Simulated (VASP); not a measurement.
All values below come from PBEsol GGA, VASP's PBE PAW potentials (set 64) (plane waves; VASP 6.6.1).

The input files of a VASP run:

### INCAR
```
! general
SYSTEM  = PRu
PREC    = Accurate
ENCUT   = 300
LREAL   = .FALSE.
LASPH   = .TRUE.

! electronic loop
EDIFF   = 1E-6
NELM    = 100
ALGO    = Normal
LMAXMIX = 4

! smearing
ISMEAR  = -1
SIGMA   = 0.1

! functional
GGA     = PS

! ions
IBRION  = 2
NSW     = 50
ISIF    = 3
EDIFFG  = -0.01

! output
LWAVE   = .FALSE.
LCHARG  = .FALSE.
```

POSCAR:
```
PRu
1
    5.5333900000     0.0000000000     0.0000000000
    0.0000000000     3.1849300000     0.0000000000
    0.0000000000     0.0000000000     6.1312600000
P Ru
4 4
Direct
  0.6897100000   0.2500000000   0.0658600000
  0.3102900000   0.7500000000   0.9341400000
  0.8102900000   0.7500000000   0.5658600000
  0.1897100000   0.2500000000   0.4341400000
  0.4860600000   0.2500000000   0.7071200000
  0.5139400000   0.7500000000   0.2928800000
  0.0139400000   0.7500000000   0.2071200000
  0.9860600000   0.2500000000   0.7928800000
```

KPOINTS:
```
Automatic
0
G
3 5 3
```

POTCAR, in this order: P Ru_pv (PBE.64 set). Program: vasp_std.

Output of the run:

**OUTCAR**
```
 ion  position               nearest neighbor table
   1  0.690  0.250  0.066-   6 2.33   6 2.33   8 2.34   5 2.47   7 2.55   7 2.55   2 2.76   2 2.76
  LATTYP: Found a simple orthorhombic cell.
 ALAT       =     3.1849300000
 B/A-ratio  =     1.7373662843
 C/A-ratio  =     1.9250846957
 Subroutine PRICEL returns:
 Original cell was already a primitive cell.
 Subroutine GETGRP returns: Found  8 space group operations
The static configuration has the point symmetry S_2 .
 The point group associated with its full space group is D_2h.
The dynamic configuration has the point symmetry S_2 .
 Subroutine INISYM returns: Found  8 space group operations
 Subroutine IBZKPT returns following result:
 Found     12 irreducible k-points:

 Following reciprocal coordinates:
            Coordinates               Weight
  0.000000  0.000000  0.000000      1.000000
  0.333333  0.000000  0.000000      2.000000
  0.000000  0.200000  0.000000      2.000000
  0.333333  0.200000  0.000000      4.000000
  0.000000  0.400000  0.000000      2.000000
  0.333333  0.400000  0.000000      4.000000
  0.000000  0.000000  0.333333      2.000000
  0.333333  0.000000  0.333333      4.000000
  0.000000  0.200000  0.333333      4.000000
  0.333333  0.200000  0.333333      8.000000
  0.000000  0.400000  0.333333      4.000000
  0.333333  0.400000  0.333333      8.000000
   k-points           NKPTS =     12   k-points in BZ     NKDIM =     12   number of bands    NBANDS=     45
   number of dos      NEDOS =    301   number of ions     NIONS =      8
   total plane-waves  NPLWV =  20736
   dimension x,y,z NGX =    32 NGY =   18 NGZ =   36
   dimension x,y,z NGXF=    64 NGYF=   36 NGZF=   72
   ions per type =               4   4
   PREC   = accura    normal or accurate (medium, high low for compatibility)
   ISTART =      0    job   : 0-new  1-cont  2-samecut
   ICHARG =      2    charge: 1-file 2-atom 10-const
   ISPIN  =      1    spin polarized calculation?
   LNONCOLLINEAR =      F non collinear calculations
   LSORBIT =      F    spin-orbit coupling
   INIWAV =      1    electr: 0-lowe 1-rand  2-diag
   ENCUT  =  300.0 eV  22.05 Ry    4.70 a.u.   7.81  4.50  8.66*2*pi/ulx,y,z
   NELM   =    100;   NELMIN=  2; NELMDL= -5     # of ELM steps
   EDIFF  = 0.1E-05   stopping-criterion for ELM
   LREAL  =      F    real-space projection
   NLSPLINE    = F    spline interpolate recip. space projectors
   LMAXMIX     =    4 max onsite mixed and CHGCAR
   VOSKOWN=      0    Vosko Wilk Nusair interpolation
   EDIFFG = -.1E-01   stopping-criterion for IOM
   NSW    =     50    number of steps for IOM
   NBLOCK =      1;   KBLOCK =     50    inner block; outer block
   IBRION =      2    ionic relax: 0-MD 1-quasi-New 2-CG
   NFREE  =      1    steps in history (QN), initial steepest desc. (CG)
   ISIF   =      3    stress and relaxation
   ISYM   =      2    0-nonsym 1-usesym 2-fastsym
   TEIN   =    0.0    initial temperature
   TEBEG  =    0.0;   TEEND  =   0.0 temperature during run
   SMASS  =  -3.00    Nose mass-parameter (am)
   PSTRESS=    0.0 pullay stress
   NELECT =      76.0000    total number of electrons
   EFERMI =   0.00;   METHOD = LEGACY
   ISMEAR =    -1;   SIGMA  =   0.10  broadening in eV -4-tet -1-fermi 0-gaus
   IALGO  =     38    algorithm
   LDIAG  =      T    sub-space diagonalisation (order eigenvalues)
   IMIX   =      4    mixing-type and parameters
     AMIX     =   0.40;   BMIX     =  1.00
     AMIX_MAG =   1.60;   BMIX_MAG =  1.00
     AMIN     =   0.10
   GGA     = PS    functional components
   VOSKOWN =     0    Vosko Wilk Nusair interpolation
   LHFCALC =     F    Hartree Fock is set to
   LHFONE  =     F    Hartree Fock one center treatment
   AEXX    =    0.0000 exact exchange contribution
...
```

File OSZICAR:
```
...
DAV:   1    -0.688677674597E+02    0.53220E-01   -0.10028E+01  1244   0.342E+01    0.755E-01
DAV:   2    -0.689259763848E+02   -0.58209E-01   -0.65355E-01  1085   0.545E+00    0.405E-01
DAV:   3    -0.689245433846E+02    0.14330E-02   -0.11098E-02  1403   0.567E-01    0.208E-01
DAV:   4    -0.689239012018E+02    0.64218E-03   -0.17960E-03  1311   0.235E-01    0.621E-02
DAV:   5    -0.689239136426E+02   -0.12441E-04   -0.14949E-04  1406   0.629E-02    0.399E-02
DAV:   6    -0.689239155546E+02   -0.19120E-05   -0.92736E-06  1188   0.173E-02    0.215E-02
DAV:   7    -0.689239169183E+02   -0.13637E-05   -0.32853E-06   942   0.114E-02    0.387E-03
DAV:   8    -0.689239168089E+02    0.10937E-06   -0.63740E-07   610   0.546E-03
   7 F= -.68923917E+02 E0= -.68865360E+02  d E =-.862349E-02
       N       E                     dE             d eps       ncg     rms          rms(c)
DAV:   1    -0.689211584637E+02    0.27585E-02   -0.34483E+00  1220   0.193E+01    0.102E+00
DAV:   2    -0.689294122434E+02   -0.82538E-02   -0.24549E-01  1100   0.342E+00    0.348E-01
DAV:   3    -0.689274468874E+02    0.19654E-02   -0.68430E-03  1265   0.483E-01    0.189E-01
DAV:   4    -0.689268438085E+02    0.60308E-03   -0.29156E-03  1275   0.266E-01    0.647E-02
DAV:   5    -0.689268593141E+02   -0.15506E-04   -0.21245E-04  1233   0.785E-02    0.490E-02
DAV:   6    -0.689268638515E+02   -0.45375E-05   -0.14834E-05  1261   0.179E-02    0.304E-02
DAV:   7    -0.689268696600E+02   -0.58084E-05   -0.59988E-06  1111   0.136E-02    0.508E-03
DAV:   8    -0.689268696644E+02   -0.44529E-08   -0.88599E-07   600   0.558E-03
   8 F= -.68926870E+02 E0= -.68868544E+02  d E =-.295286E-02
       N       E                     dE             d eps       ncg     rms          rms(c)
DAV:   1    -0.689268242582E+02    0.45402E-04   -0.43368E-02  1220   0.216E+00    0.112E-01
DAV:   2    -0.689269265718E+02   -0.10231E-03   -0.30773E-03  1110   0.385E-01    0.390E-02
DAV:   3    -0.689269024937E+02    0.24078E-04   -0.86308E-05  1278   0.542E-02    0.214E-02
DAV:   4    -0.689268954193E+02    0.70744E-05   -0.36174E-05  1290   0.297E-02    0.714E-03
DAV:   5    -0.689268959066E+02   -0.48726E-06   -0.24815E-06   847   0.882E-03
   9 F= -.68926896E+02 E0= -.68868597E+02  d E =-.297910E-02
       N       E                     dE             d eps       ncg     rms          rms(c)
DAV:   1    -0.689519757511E+02   -0.25080E-01   -0.13188E+00  1130   0.106E+01    0.156E+00
DAV:   2    -0.689307761614E+02    0.21200E-01   -0.19266E-01  1153   0.294E+00    0.410E-01
DAV:   3    -0.689277520921E+02    0.30241E-02   -0.11138E-02  1186   0.630E-01    0.192E-01
DAV:   4    -0.689271635542E+02    0.58854E-03   -0.45983E-03  1242   0.301E-01    0.732E-02
DAV:   5    -0.689271561267E+02    0.74274E-05   -0.32751E-04  1247   0.922E-02    0.586E-02
DAV:   6    -0.689271629822E+02   -0.68554E-05   -0.26123E-05  1263   0.235E-02    0.319E-02
DAV:   7    -0.689271627982E+02    0.18397E-06   -0.92098E-06  1138   0.152E-02
  10 F= -.68927163E+02 E0= -.68867927E+02  d E =-.266892E-03
       N       E                     dE             d eps       ncg     rms          rms(c)
DAV:   1    -0.689327863175E+02   -0.56233E-02   -0.27036E-01  1125   0.477E+00    0.719E-01
DAV:   2    -0.689284095275E+02    0.43768E-02   -0.39266E-02  1151   0.132E+00    0.187E-01
DAV:   3    -0.689278048360E+02    0.60469E-03   -0.22314E-03  1194   0.282E-01    0.859E-02
DAV:   4    -0.689276897589E+02    0.11508E-03   -0.93700E-04  1242   0.136E-01    0.341E-02
DAV:   5    -0.689276917279E+02   -0.19691E-05   -0.64113E-05  1242   0.405E-02    0.274E-02
DAV:   6    -0.689276965667E+02   -0.48388E-05   -0.53974E-06  1154   0.107E-02    0.146E-02
DAV:   7    -0.689277002244E+02   -0.36577E-05   -0.17157E-06   747   0.691E-03    0.189E-03
DAV:   8    -0.689277002763E+02   -0.51858E-07   -0.26214E-07   590   0.251E-03
  11 F= -.68927700E+02 E0= -.68868895E+02  d E =-.804370E-03
       N       E                     dE             d eps       ncg     rms          rms(c)
DAV:   1    -0.689288404960E+02   -0.11403E-02   -0.90685E-02  1138   0.273E+00    0.250E-01
DAV:   2    -0.689282913299E+02    0.54917E-03   -0.65485E-03  1148   0.574E-01    0.960E-02
DAV:   3    -0.689280913936E+02    0.19994E-03   -0.45258E-04  1271   0.114E-01    0.448E-02
DAV:   4    -0.689280531361E+02    0.38257E-04   -0.17320E-04  1354   0.688E-02    0.180E-02
DAV:   5    -0.689280547287E+02   -0.15926E-05   -0.10071E-05  1183   0.177E-02    0.129E-02
DAV:   6    -0.689280554615E+02   -0.73280E-06   -0.74180E-07   626   0.380E-03
  12 F= -.68928055E+02 E0= -.68869226E+02  d E =-.355185E-03
       N       E                     dE             d eps       ncg     rms          rms(c)
DAV:   1    -0.689287698863E+02   -0.71516E-03   -0.75403E-02  1133   0.249E+00    0.228E-01
DAV:   2    -0.689283134527E+02    0.45643E-03   -0.54489E-03  1143   0.524E-01    0.875E-02
DAV:   3    -0.689281483773E+02    0.16508E-03   -0.37772E-04  1271   0.104E-01    0.408E-02
DAV:   4    -0.689281170313E+02    0.31346E-04   -0.14331E-04  1354   0.624E-02    0.166E-02
DAV:   5    -0.689281184308E+02   -0.13995E-05   -0.83479E-06  1143   0.161E-02    0.119E-02
DAV:   6    -0.689281191028E+02   -0.67197E-06   -0.63419E-07   618   0.355E-03
  13 F= -.68928119E+02 E0= -.68869260E+02  d E =-.418827E-03
       N       E                     dE             d eps       ncg     rms          rms(c)
DAV:   1    -0.689281640795E+02   -0.45649E-04   -0.41520E-03  1133   0.583E-01    0.540E-02
DAV:   2    -0.689281393510E+02    0.24729E-04   -0.29993E-04  1133   0.123E-01    0.205E-02
DAV:   3    -0.689281297624E+02    0.95886E-05   -0.20424E-05  1276   0.243E-02    0.966E-03
DAV:   4    -0.689281277649E+02    0.19975E-05   -0.78699E-06  1216   0.148E-02    0.368E-03
DAV:   5    -0.689281276593E+02    0.10557E-06   -0.47416E-07   565   0.437E-03
  14 F= -.68928128E+02 E0= -.68869276E+02  d E =-.427383E-03
       N       E                     dE             d eps       ncg     rms          rms(c)
DAV:   1    -0.689292779242E+02   -0.11502E-02   -0.44056E-02  1120   0.174E+00    0.336E-01
DAV:   2    -0.689283539741E+02    0.92395E-03   -0.79576E-03  1159   0.571E-01    0.859E-02
DAV:   3    -0.689282327209E+02    0.12125E-03   -0.52858E-04  1169   0.135E-01    0.374E-02
DAV:   4    -0.689282157517E+02    0.16969E-04   -0.14473E-04  1205   0.529E-02    0.145E-02
DAV:   5    -0.689282147517E+02    0.10000E-05   -0.10369E-05  1168   0.170E-02    0.120E-02
DAV:   6    -0.689282138253E+02    0.92638E-06   -0.12838E-06   697   0.566E-03
  15 F= -.68928214E+02 E0= -.68869243E+02  d E =-.861660E-04
       N       E                     dE             d eps       ncg     rms          rms(c)
DAV:   1    -0.689283027777E+02   -0.88026E-04   -0.31899E-03  1120   0.469E-01    0.909E-02
DAV:   2    -0.689282342155E+02    0.68562E-04   -0.57320E-04  1154   0.153E-01    0.231E-02
DAV:   3    -0.689282263551E+02    0.78604E-05   -0.37859E-05  1174   0.363E-02    0.102E-02
DAV:   4    -0.689282258954E+02    0.45964E-06   -0.10463E-05  1109   0.143E-02    0.382E-03
DAV:   5    -0.689282261889E+02   -0.29341E-06   -0.64418E-07   590   0.475E-03
  16 F= -.68928226E+02 E0= -.68869287E+02  d E =-.985295E-04
       N       E                     dE             d eps       ncg     rms          rms(c)
DAV:   1    -0.689285810637E+02   -0.35517E-03   -0.13023E-02  1105   0.919E-01    0.184E-01
DAV:   2    -0.689282827738E+02    0.29829E-03   -0.24653E-03  1151   0.319E-01    0.495E-02
DAV:   3    -0.689282456918E+02    0.37082E-04   -0.16037E-04  1176   0.744E-02    0.211E-02
DAV:   4    -0.689282412069E+02    0.44849E-05   -0.50124E-05  1237   0.298E-02    0.805E-03
DAV:   5    -0.689282414690E+02   -0.26212E-06   -0.32637E-06  1019   0.958E-03
  17 F= -.68928241E+02 E0= -.68869413E+02  d E =-.152801E-04
```

**OUTCAR**
```
------------------------ aborting loop because EDIFF is reached ----------------------------------------
  FORCE on cell =-STRESS in cart. coord.  units (eV):
  Direction    XX          YY          ZZ          XY          YZ          ZX
  --------------------------------------------------------------------------------------
  Total        0.0439744      0.0549826      0.0429315      0.0000000      0.0000000      0.0000000
  in kB        0.6705060      0.8383557      0.6546054      0.0000000      0.0000000      0.0000000
  external PRESSURE =       0.7211557 kB  Pullay stress =       0.0000000 kB
  volume of cell :      105.08
      direct lattice vectors                 reciprocal lattice vectors
     5.474548466 -0.000000000  0.000000000     0.182663466  0.000000000  0.000000000
    -0.000000000  3.141819104  0.000000000     0.000000000  0.318286944  0.000000000
     0.000000000  0.000000000  6.109109284     0.000000000  0.000000000  0.163689984
  FREE ENERGIE OF THE ION-ELECTRON SYSTEM (eV)
  ---------------------------------------------------
  free  energy   TOTEN  =       -68.9282414690 eV

  energy  without entropy=      -68.8105850851  energy(sigma->0) =      -68.86941328

 reached required accuracy - stopping structural energy minimisation
```
(Selected blocks of OUTCAR.)

### CONTCAR
```
PRu
   1.00000000000000
     5.4745484656398569   -0.0000000000000000    0.0000000000000000
    -0.0000000000000000    3.1418191035312373    0.0000000000000000
     0.0000000000000000    0.0000000000000000    6.1091092835396026
  P               Ru
     4     4
Direct
     0.6891370361342172    0.2500000000000000    0.0646390055481564
     0.3108629638657829    0.7500000000000000    0.9353609944518435
     0.8108629638657828    0.7500000000000000    0.5646390055481565
     0.1891370361342170    0.2500000000000000    0.4353609944518436
     0.4975013014719225    0.2500000000000000    0.7051168680863384
     0.5024986985280777    0.7500000000000000    0.2948831319136615
     0.0024986985280775    0.7500000000000000    0.2051168680863385
     0.9975013014719224    0.2500000000000000    0.7948831319136616
```

OUTCAR:
```
 val. band max:       12.2290361446   @ k =   0.3333   0.4000   0.0000

 cond. band min:      12.3367031264   @ k =   0.3333   0.4000   0.0000


 Fermi energy:        12.2983324030

 k-point     1 :       0.0000    0.0000    0.0000
  band No.  band energies     occupation
      1     -30.9494      2.00000
      2     -30.9209      2.00000
      3     -30.7368      2.00000
      4     -30.7090      2.00000
      5     -30.5682      2.00000
      6     -30.5678      2.00000
      7     -30.5652      2.00000
      8     -30.5242      2.00000
      9     -30.5184      2.00000
     10     -30.5088      2.00000
     11     -30.5073      2.00000
     12     -30.4759      2.00000
     13      -2.5037      2.00000
     14      -0.4620      2.00000
     15       0.5346      2.00000
     16       1.5041      2.00000
     17       4.2365      2.00000
     18       4.6675      2.00000
     19       6.1625      2.00000
     20       6.4828      2.00000
     21       6.9712      2.00000
     22       7.1162      2.00000
     23       7.2189      2.00000
     24       7.3460      2.00000
     25       7.5145      2.00000
     26       8.1706      2.00000
     27       8.8662      2.00000
     28       9.1493      2.00000
     29       9.4289      2.00000
     30       9.5660      2.00000
     31       9.5678      2.00000
     32       9.6142      2.00000
     33      10.2607      2.00000
     34      10.7437      2.00000
     35      11.1057      1.99999
     36      11.2167      1.99996
     37      11.3790      1.99980
     38      11.8245      1.98265
     39      11.8368      1.98040
     40      12.9274      0.00370
     41      13.6689      0.00000
     42      14.4069      0.00000
     43      14.6666      0.00000
     44      14.6994      0.00000
     45      14.9271      0.00000

 k-point     2 :       0.3333    0.0000    0.0000
  band No.  band energies     occupation
      1     -30.8634      2.00000
      2     -30.8307      2.00000
      3     -30.7394      2.00000
...
```

At this cut-off the stress carries a Pulay error, which pulls relaxed volumes low. Energy and stress use the plane-wave basis of the starting cell.

The structure comes from a computed database's PRu entry (Pnma); how it stands against other phases isn't given here. This run relaxes it. Symmetry was kept, so distortions that lower it aren't found. The k-mesh is coarse (spacing up to 0.40 per Å, 2π included), so the numbers may not be converged in it. The run is one of a series of settings (EDIFFG = -0.01, IBRION = 2, ISIF = 3, NSW = 50 against the base run), some of them coarse on purpose.
